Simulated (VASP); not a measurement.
# TiB16N16 in VASP: notebook, part 3 of 3

VASP 6.6.1. The steps go on from the part before.

## 6. Single point, PBEsol, collinear spin, typed start

INCAR

```
SYSTEM = TiB16N16
  PREC = Accurate
  ENCUT = 520
  EDIFF = 1E-7
  ISMEAR = -1
  SIGMA = 0.02
  LREAL = Auto
  LASPH = .TRUE.
  NELM = 150
  ALGO = Normal
  ISIF = 2
  LWAVE = .FALSE.
  LCHARG = .FALSE.
  ISPIN = 2
  MAGMOM = 0 0 0 0 0 0 0 0 0 0 0 0 0 0 0 0 0 0 0 0 0 0 0 0 0 0 0 0 0 0 0 0 1.79
  LORBIT = 11
  LMAXMIX = 4
  GGA = PS
  NBANDS = 96
```

KPOINTS

```
Automatic mesh
0
G
  1 1 1
  0 0 0
```

POSCAR

```
TiB16N16
1.0
   10.0400000000      0.0000000000      0.0000000000
   -5.0200000000      8.6948950000      0.0000000000
    0.0000000000      0.0000000000     12.0000000000
B N Ti
16 16 1
Direct
    0.0019182692      0.0027439089      0.0851848333
    0.0013418099      0.2560607115      0.0835018333
    0.0021668909      0.5050499172      0.0829002500
    0.0022680415      0.7541450472      0.0832070000
    0.2528467208      0.0041522066      0.0848253333
    0.2532235975      0.2546402228      0.0875172500
    0.2527240680      0.5052314030      0.0875437500
    0.2524852145      0.7545471222      0.0849358333
    0.5022472076      0.0044635387      0.0836336667
    0.5023937861      0.2545371738      0.0833881667
    0.5024377212      0.5045170758      0.0846543333
    0.5022169940      0.7544096852      0.0847679167
    0.7507510038      0.0037693382      0.0832360000
    0.7518651627      0.2549321182      0.0809097500
    0.7523137555      0.5045689453      0.0822480000
    0.7521373632      0.7539145671      0.0828004167
    0.1693798388      0.0877672473      0.0860606667
    0.1688536794      0.3376077572      0.0891805000
    0.1690888936      0.5878931258      0.0853352500
    0.1691529204      0.8377566377      0.0843100000
    0.4191471129      0.0878422339      0.0839941667
    0.4193201694      0.3380070720      0.0848354167
    0.4189686806      0.5878166441      0.0861690000
    0.4190777439      0.8378387548      0.0846783333
    0.6687844571      0.0879491932      0.0820702500
    0.6687223970      0.3379808497      0.0818121667
    0.6687785934      0.5876159517      0.0828895833
    0.6688099412      0.8375774521      0.0837381667
    0.9187505065      0.0877992201      0.0809941667
    0.9180518820      0.3389414133      0.0797856667
    0.9189153629      0.5879299290      0.0827015833
    0.9183040733      0.8363583459      0.0821410000
    1.0087949528      0.1442658019      0.2582152500
```

Potentials or basis: VASP PAW PBE potentials, release 64 (B, N, Ti_sv).

On the command line:

```console
> cat potpaw_PBE.64/B/POTCAR potpaw_PBE.64/N/POTCAR potpaw_PBE.64/Ti_sv/POTCAR > POTCAR
> mpirun -np 1 vasp_gam > vasp.out
```

OUTCAR:

```text
SYSTEM = TiB16N16
   PREC = Accurate
   ENCUT = 520
   EDIFF = 1E-7
   ISMEAR = -1
   LREAL = Auto
   LASPH = .TRUE.
   NELM = 150
   ISIF = 2
   ISPIN = 2
   LORBIT = 11
   GGA = PS

 ion  position               nearest neighbor table
   1  0.002  0.003  0.085-  32 1.45  17 1.46  29 1.46  33 2.50
   2  0.001  0.256  0.084-  30 1.45  18 1.46  29 1.46  33 2.40
   3  0.002  0.505  0.083-  31 1.44  30 1.44  19 1.45
   4  0.002  0.754  0.083-  32 1.44  31 1.45  20 1.45
   5  0.253  0.004  0.085-  21 1.45  20 1.45  17 1.45
   6  0.253  0.255  0.088-  22 1.44  17 1.45  18 1.46
   7  0.253  0.505  0.088-  23 1.45  19 1.45  18 1.46
   8  0.252  0.755  0.085-  20 1.45  24 1.45  19 1.45
[... 18 lines left out ...]
  27  0.669  0.588  0.083-  16 1.45  11 1.45  15 1.45
  28  0.669  0.838  0.084-  13 1.45  12 1.45  16 1.45
  29  0.919  0.088  0.081-  13 1.46   2 1.46   1 1.46  33 2.27
  30  0.918  0.339  0.080-   3 1.44  14 1.45   2 1.45
  31  0.919  0.588  0.083-   3 1.44   4 1.45  15 1.45
  32  0.918  0.836  0.082-  16 1.44   4 1.44   1 1.45
  33  0.009  0.144  0.258-  29 2.27   2 2.40   1 2.50

  LATTYP: Found a hexagonal cell.
 ALAT       =    10.0400000000
 C/A-ratio  =     1.1952191235

  Lattice vectors:

 A1 = (  10.0400000000,   0.0000000000,   0.0000000000)
 A2 = (  -5.0200000000,   8.6948950000,   0.0000000000)
 A3 = (   0.0000000000,   0.0000000000,  12.0000000000)

Analysis of symmetry for initial positions (statically):
=====================================================================
 Subroutine PRICEL returns:
 Original cell was already a primitive cell.

 Routine SETGRP: Setting up the symmetry group for a
 hexagonal supercell.

 Subroutine GETGRP returns: Found  1 space group operations
 (whereof  1 operations were pure point group operations)
 out of a pool of 24 trial point group operations.

The static configuration has the point symmetry C_1 .

Analysis of symmetry for dynamics (positions and initial velocities):
=====================================================================
 Subroutine PRICEL returns:
 Original cell was already a primitive cell.

 Routine SETGRP: Setting up the symmetry group for a
 hexagonal supercell.

 Subroutine GETGRP returns: Found  1 space group operations
 (whereof  1 operations were pure point group operations)
 out of a pool of 24 trial point group operations.

The dynamic configuration has the point symmetry C_1 .

Analysis of structural, dynamic, and magnetic symmetry:
=====================================================================
 Subroutine PRICEL returns:
 Original cell was already a primitive cell.

 Routine SETGRP: Setting up the symmetry group for a
 hexagonal supercell.

 Subroutine GETGRP returns: Found  1 space group operations
 (whereof  1 operations were pure point group operations)
 out of a pool of 24 trial point group operations.

The overall configuration has the point symmetry C_1 .

 Subroutine INISYM returns: Found  1 space group operations
 (whereof  1 operations are pure point group operations),
 and found     1 'primitive' translations

----------------------------------------------------------------------------------------

                                     Primitive cell

  volume of cell :    1047.5609

  direct lattice vectors                    reciprocal lattice vectors
    10.040000000  0.000000000  0.000000000     0.099601594  0.057505007  0.000000000
[... 138 lines left out ...]
   EFERMI =   0.00;   METHOD = LEGACY
   ISMEAR =    -1;   SIGMA  =   0.02  broadening in eV -4-tet -1-fermi 0-gaus
   EFERMI_NEDOS =   21; number of points for ismear=-14 and -15
   IALGO  =     38    algorithm
   IMIX   =      4    mixing-type and parameters
     AMIX     =   0.40;   BMIX     =  1.00
     AMIX_MAG =   1.60;   BMIX_MAG =  1.00
  volume/ion in A,a.u.               =      31.74       214.22
  Fermi-wavevector in a.u.,A,eV,Ry     =   0.836998  1.581697  9.531774  0.700566
  Thomas-Fermi vector in A             =   1.950815
   LORBIT       =     11    0 simple, 1 ext, 2 COOP (PROOUT), +10 PAW based schemes
   GGA     = PS    functional components
   LHFCALC =     F    Hartree Fock is set to
   AEXX    =    0.0000 exact exchange contribution
   IVDW    =     0    specifies the selected vdW correction
   LEPSILON=     F    determine dielectric tensor
   LRPA    =     F    only Hartree local field effects (RPA)
 spin polarized calculation
  energy-cutoff  :      520.00
  volume of cell :     1047.56
 maximum number of plane-waves:     14138
 NGX is ok and might be reduce to    80
   NGX = 37   NGY = 37   NGZ = 45

 number of electron     140.0000006 magnetization       4.0000003

 Free energy of the ion-electron system (eV)
  ---------------------------------------------------
  ext. energy  EPLUGINS =         0.00000000
  ---------------------------------------------------
  free energy    TOTEN  =      -295.61512069 eV

  energy without entropy =     -295.61512038  energy(sigma->0) =     -295.61512054

 E-fermi :  -0.2715     XC(G=0):  -3.8465

 val. band max:       -0.5617561597   @ k =   0.0000   0.0000   0.0000
 cond. band min:       0.0187370518   @ k =   0.0000   0.0000   0.0000
 fundamental gap:      0.5804932116
 Fermi energy:        -0.2715079897

 spin component 1

 k-point     1 :       0.0000    0.0000    0.0000
  band No.  band energies     occupation
      1     -57.7524      1.00000
      2     -34.2603      1.00000
      3     -34.2202      1.00000
      4     -34.1963      1.00000
      5     -21.2334      1.00000
      6     -20.2257      1.00000
[... 74 lines left out ...]
     81       2.0810      0.00000
     82       2.0979      0.00000
 Fermi energy:        -0.2715079897

 spin component 2

 k-point     1 :       0.0000    0.0000    0.0000
  band No.  band energies     occupation
      1     -55.8258      1.00000
      2     -32.3244      1.00000
      3     -32.3081      1.00000
      4     -32.2060      1.00000
      5     -21.2057      1.00000
      6     -20.1809      1.00000
[... 74 lines left out ...]
     81       2.2243      0.00000
     82       2.3057      0.00000
 [bands above 82 left out]

------------------------ aborting loop because EDIFF is reached ----------------------------------------

  FORCE on cell =-STRESS in cart. coord.  units (eV):
  Direction    XX          YY          ZZ          XY          YZ          ZX
  --------------------------------------------------------------------------------------
  -------------------------------------------------------------------------------------
  Total       -2.0225726     -1.9062954     -0.3975943     -0.5434795      0.2981171      0.6376033
  in kB       -3.0933952     -2.9155566     -0.6080950     -0.8312171      0.4559510      0.9751733
  external PRESSURE =      -2.2056823 kB  Pullay stress =       0.0000000 kB

 VOLUME and BASIS-vectors are now :
 -----------------------------------------------------------------------------
  energy-cutoff  :      520.00
  volume of cell :     1047.56
      direct lattice vectors                 reciprocal lattice vectors
    10.040000000  0.000000000  0.000000000     0.099601594  0.057505007  0.000000000
    -5.020000000  8.694895000  0.000000000     0.000000000  0.115010014  0.000000000
     0.000000000  0.000000000 12.000000000     0.000000000  0.000000000  0.083333333

 POSITION                                       TOTAL-FORCE (eV/Angst)
 -----------------------------------------------------------------------------------
      0.00549      0.02386      1.02222        -0.009009     -0.019702     -0.011106
     -1.27195      2.22642      1.00202        -0.017752     -0.004375     -0.024944
     -2.51359      4.39136      0.99480        -0.006818      0.001488     -0.032676
     -3.76304      6.55721      0.99848        -0.006636     -0.005550      0.002688
      2.51774      0.03610      1.01790        -0.006955     -0.005879      0.034900
      1.26407      2.21407      1.05021        -0.006383     -0.002786      0.014536
[... 25 lines left out ...]
      5.02125      7.27205      0.98569        -0.004703     -0.001222     -0.010990
     -0.63591      1.25438      3.09858         0.303016      0.153392     -0.029262
 -----------------------------------------------------------------------------------
    total drift:                               -0.005898      0.026111     -0.005583

  FREE ENERGIE OF THE ION-ELECTRON SYSTEM (eV)
  ---------------------------------------------------
  free  energy   TOTEN  =      -295.6151206934 eV

  energy  without entropy=     -295.6151203843  energy(sigma->0) =     -295.61512054

 total charge

# of ion       s       p       d       tot
------------------------------------------
    1        0.727   1.442   0.000   2.170
    2        0.729   1.453   0.000   2.182
    3        0.737   1.429   0.000   2.166
    4        0.737   1.429   0.000   2.166
    5        0.736   1.426   0.000   2.162
    6        0.734   1.426   0.000   2.160
[... 25 lines left out ...]
   32        1.219   2.785   0.000   4.004
   33        2.167   5.973   2.138  10.278
--------------------------------------------------
tot         33.414  73.327   2.138 108.879

 magnetization (x)

# of ion       s       p       d       tot
------------------------------------------
    1        0.002   0.047   0.000   0.049
    2        0.003   0.055   0.000   0.058
    3        0.000   0.005   0.000   0.005
    4        0.000   0.004   0.000   0.004
    5        0.001   0.007   0.000   0.008
    6        0.001   0.012   0.000   0.013
[... 25 lines left out ...]
   32        0.001   0.011   0.000   0.012
   33        0.136   0.014   2.006   2.157
--------------------------------------------------
tot          0.156   0.240   2.006   2.402
```

It took 11 min on 1 thread of Intel Xeon Platinum 8488C (Sapphire Rapids), shared host; peak memory 1.5 GiB.

What came out:

```
Free energy                                           : -295.6151 eV
Largest force                                         : 0.341 eV/Å
Band gap on the k mesh                                : 0.58 eV, direct
Net moment                                            : 4.00 μB per cell
Site moments                                          : B +0.05, +0.06, +0.01, +0.00; N +0.01, +0.00, -0.00; Ti +2.16 μB
Valence electrons inside the program's atomic spheres : B 2.17, 2.18, 2.16; N 3.99, 3.98, 4.00; Ti 10.28
```

Forces on the atoms (eV/Å):
```
B   -0.009 -0.020 -0.011
B   -0.018 -0.004 -0.025
B   -0.007  0.001 -0.033
B   -0.007 -0.006  0.003
B   -0.007 -0.006  0.035
B   -0.006 -0.003  0.015
B   -0.009 -0.002  0.010
B   -0.009 -0.005 -0.002
B   -0.008 -0.004 -0.002
B   -0.010  0.000  0.029
B   -0.011 -0.007  0.020
B   -0.007 -0.004  0.030
B   -0.003 -0.005 -0.013
B   -0.013 -0.004 -0.027
B   -0.010 -0.004  0.006
B   -0.014 -0.006 -0.024
N   -0.017 -0.016  0.025
N   -0.022 -0.002  0.028
N   -0.012 -0.003  0.008
N   -0.010 -0.005 -0.006
N   -0.008 -0.008  0.000
N   -0.002 -0.002  0.013
N   -0.008 -0.004  0.002
N   -0.009 -0.004 -0.002
N   -0.006 -0.007  0.006
N   -0.009 -0.003 -0.004
N   -0.006 -0.005 -0.001
N   -0.009 -0.003 -0.006
N   -0.017 -0.007 -0.009
N   -0.007 -0.002 -0.018
N   -0.009 -0.004 -0.005
N   -0.005 -0.001 -0.011
Ti   0.303  0.153 -0.029
```

Caveat: the PAW data sets were made with another functional, which shifts forces and pressure a little.

## 7. Single point, PBEsol, collinear spin, typed start

INCAR

```
SYSTEM = TiB16N16
  PREC = Accurate
  ENCUT = 520
  EDIFF = 1E-6
  ISMEAR = -1
  SIGMA = 0.02
  LREAL = Auto
  LASPH = .True.
  NELM = 150
  ALGO = Normal
  ISIF = 2
  LWAVE = .False.
  LCHARG = .True.
  ISPIN = 2
  MAGMOM = 0 0 0 0 0 0 0 0 0 0 0 0 0 0 0 0 0 0 0 0 0 0 0 0 0 0 0 0 0 0 0 0 1.79
  LORBIT = 11
  LMAXMIX = 4
  GGA = PS
  LELF = .True.
  LVHAR = .True.
  NBANDS = 96
```

KPOINTS

```
regular mesh
0
Gamma
  1 1 1
  0 0 0
```

POSCAR

```
TiB16N16
1.0
   10.0400000000      0.0000000000      0.0000000000
   -5.0200000000      8.6948950000      0.0000000000
    0.0000000000      0.0000000000     12.0000000000
B N Ti
16 16 1
Direct
    0.0004173745      0.0009158247      0.0850226667
    0.0003858945      0.2549821476      0.0844636667
    0.0014775745      0.5039507665      0.0828655833
    0.0014819904      0.7530084032      0.0832962500
    0.2524318636      0.0029475917      0.0863353333
    0.2544961306      0.2549721417      0.0844940833
    0.2524310914      0.5049556090      0.0859995000
    0.2518703350      0.7536655704      0.0858266667
    0.5017102024      0.0035126359      0.0858012500
    0.5023779427      0.2538977181      0.0829065000
    0.5023785499      0.5039467412      0.0828916667
    0.5017026830      0.7536667205      0.0858440833
    0.7504254860      0.0029497769      0.0863570833
    0.7514251734      0.2538987532      0.0828961667
    0.7517653476      0.5036225279      0.0819129167
    0.7514357024      0.7530080582      0.0833110833
    0.1683522814      0.0870465946      0.0863431667
    0.1683343476      0.3367653088      0.0859161667
    0.1684760373      0.5870231900      0.0851125833
    0.1684767583      0.8369140743      0.0854880000
    0.4184637031      0.0869070874      0.0852593333
    0.4202539110      0.3378610092      0.0812285833
    0.4184548108      0.5870237651      0.0851372500
    0.4184280735      0.8369485773      0.0862900833
    0.6683536854      0.0869069724      0.0852642500
    0.6684740303      0.3370424830      0.0821899167
    0.6684749233      0.5869114003      0.0823703333
    0.6683477332      0.8369171796      0.0855145000
    0.9186093707      0.0870528051      0.0863595000
    0.9175121441      0.3378627344      0.0811929167
    0.9183442347      0.5869119754      0.0823535833
    0.9175282352      0.8351489006      0.0819350833
    1.0856410174      0.1714852221      0.2459860000
```

On the command line:

```console
> cat potpaw_PBE.64/B/POTCAR potpaw_PBE.64/N/POTCAR potpaw_PBE.64/Ti_sv/POTCAR > POTCAR
> mpirun -np 1 vasp_gam > vasp.out
```

It took 11 min on 1 thread of Intel Xeon Platinum 8488C (Sapphire Rapids), shared host; peak memory 1.5 GiB.

The run converged. Its results:

```
Free energy                                           : -295.8097 eV
Largest force                                         : 0.018 eV/Å
Band gap on the k mesh                                : 0.60 eV, direct
Net moment                                            : 4.00 μB per cell
Site moments                                          : B +0.05, +0.01, +0.00; N +0.00, +0.01, -0.00; Ti +2.06 μB
Valence electrons inside the program's atomic spheres : B 2.18, 2.17, 2.15, 2.16; N 3.98, 4.00, 4.01; Ti 10.26
```

Forces in eV/Å, atoms in the order of the input:
```
B   -0.002 -0.010 -0.010
B   -0.008  0.003 -0.008
B    0.003  0.003  0.001
B    0.003  0.000 -0.002
B   -0.001  0.002 -0.001
B    0.007  0.005 -0.009
B    0.000 -0.002 -0.004
B    0.000  0.001  0.000
B    0.000 -0.002  0.003
B    0.000  0.000 -0.001
B   -0.003  0.005  0.001
B    0.001  0.000  0.000
B    0.002  0.001 -0.002
B    0.000  0.000 -0.001
B    0.000 -0.001 -0.001
B   -0.004  0.001 -0.002
N   -0.002  0.002  0.002
N    0.001 -0.003  0.006
N   -0.002  0.000  0.003
N   -0.001  0.000 -0.001
N    0.000 -0.001  0.000
N   -0.005 -0.004  0.003
N    0.002  0.000  0.003
N    0.000  0.001  0.000
N   -0.001  0.000  0.001
N    0.000 -0.003  0.001
N   -0.001  0.001  0.000
N    0.001 -0.001 -0.001
N    0.002  0.001  0.001
N    0.005 -0.003  0.003
N    0.001  0.001  0.000
N    0.000  0.005 -0.001
Ti   0.001 -0.004  0.017
```

Levels at points of the mesh, in eV from the valence-band top:
Spin up:
| k point | band 68 | band 69 | band 70 | band 71 | band 72 | band 73 | band 74 | band 75 | band 76 | band 77 |
| --- | --- | --- | --- | --- | --- | --- | --- | --- | --- | --- |
| (0.00, 0.00, 0.00) | -4.19 | -0.72 | -0.72 | -0.71 | 0.00 | 0.60 | 0.60 | 1.44 | 1.62 | 1.62 |
Spin down:
```
           k point  band 66  band 67  band 68  band 69  band 70  band 71
(0.00, 0.00, 0.00)    -4.17    -4.17    -4.15     0.76     0.76     0.97
```

Caveat: the PAW data sets were made with another functional, which shifts forces and pressure a little. As with any semilocal functional, this PBEsol gap is likely too small.
